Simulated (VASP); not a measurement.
OSZICAR of a VASP run on EuO (rock salt):

**OSZICAR**
```
       N       E                     dE             d eps       ncg     rms          rms(c)
DAV:   1     0.628260683768E+02    0.62826E+02   -0.63203E+03   778   0.126E+03
DAV:   2    -0.496401898617E+02   -0.11247E+03   -0.10702E+03  1134   0.354E+02
DAV:   3    -0.595479805380E+02   -0.99078E+01   -0.96974E+01  1196   0.105E+02
DAV:   4    -0.596992877830E+02   -0.15131E+00   -0.15091E+00  1280   0.119E+01
DAV:   5    -0.597001119543E+02   -0.82417E-03   -0.82377E-03  1129   0.718E-01    0.169E+01
DAV:   6    -0.553978269661E+02    0.43023E+01   -0.89254E+00  1185   0.307E+01    0.148E+01
DAV:   7    -0.553324898001E+02    0.65337E-01   -0.63240E-01  1121   0.105E+01    0.902E+00
DAV:   8    -0.552931235136E+02    0.39366E-01   -0.63871E-01   842   0.112E+01    0.572E-01
DAV:   9    -0.552887112650E+02    0.44122E-02   -0.45756E-01   895   0.856E+00    0.109E+00
DAV:  10    -0.554533215663E+02   -0.16461E+00   -0.13468E-01  1209   0.363E+00    0.233E-01
DAV:  11    -0.554604841203E+02   -0.71626E-02   -0.58135E-03   845   0.113E+00    0.144E-01
DAV:  12    -0.554579063398E+02    0.25778E-02   -0.58823E-03  1206   0.887E-01    0.130E-01
DAV:  13    -0.554562869241E+02    0.16194E-02   -0.94890E-04  1146   0.461E-01    0.117E-01
DAV:  14    -0.554567780796E+02   -0.49116E-03   -0.23920E-04  1078   0.155E-01    0.490E-02
DAV:  15    -0.554571499177E+02   -0.37184E-03   -0.27064E-04   803   0.257E-01    0.214E-02
DAV:  16    -0.554571676415E+02   -0.17724E-04   -0.37362E-05  1229   0.635E-02    0.576E-03
DAV:  17    -0.554571586177E+02    0.90238E-05   -0.29103E-06  1149   0.240E-02    0.490E-03
DAV:  18    -0.554571378741E+02    0.20744E-04   -0.19218E-06  1134   0.229E-02    0.156E-03
DAV:  19    -0.554571328910E+02    0.49831E-05   -0.40433E-07   812   0.107E-02    0.258E-03
DAV:  20    -0.554571331653E+02   -0.27429E-06   -0.19124E-07   824   0.646E-03    0.700E-04
DAV:  21    -0.554571353551E+02   -0.21898E-05   -0.10920E-07   716   0.521E-03    0.948E-04
DAV:  22    -0.554571348445E+02    0.51056E-06   -0.54194E-09   436   0.116E-03    0.630E-04
DAV:  23    -0.554571339442E+02    0.90035E-06   -0.50983E-09   430   0.106E-03    0.424E-04
DAV:  24    -0.554571336589E+02    0.28522E-06   -0.96200E-09   421   0.156E-03    0.199E-04
DAV:  25    -0.554571336747E+02   -0.15757E-07   -0.49270E-09   421   0.143E-03
   1 F= -.55457134E+02 E0= -.55457134E+02  d E =-.820518E-11
```

Q: Which electronic solver shows in the log?

A: It is blocked Davidson (ALGO = Normal, or the opening steps of other solvers). The INCAR had ALGO = Normal.

Q: Can the final energy be trusted as converged?

A: Self-consistency was reached. It stopped with EDIFF = 1E-7, NELM = 100 (SCAN meta-GGA, plane waves, VASP's PBE PAW potentials (set 64)). The 4f electrons are frozen in the core of the lanthanide potential, so 4f levels, which can set the real gap, and their magnetism are missing.

The compound is EuO in the rock salt structure. This cell is one point of a volume scan, at 1.06 of the reference volume.
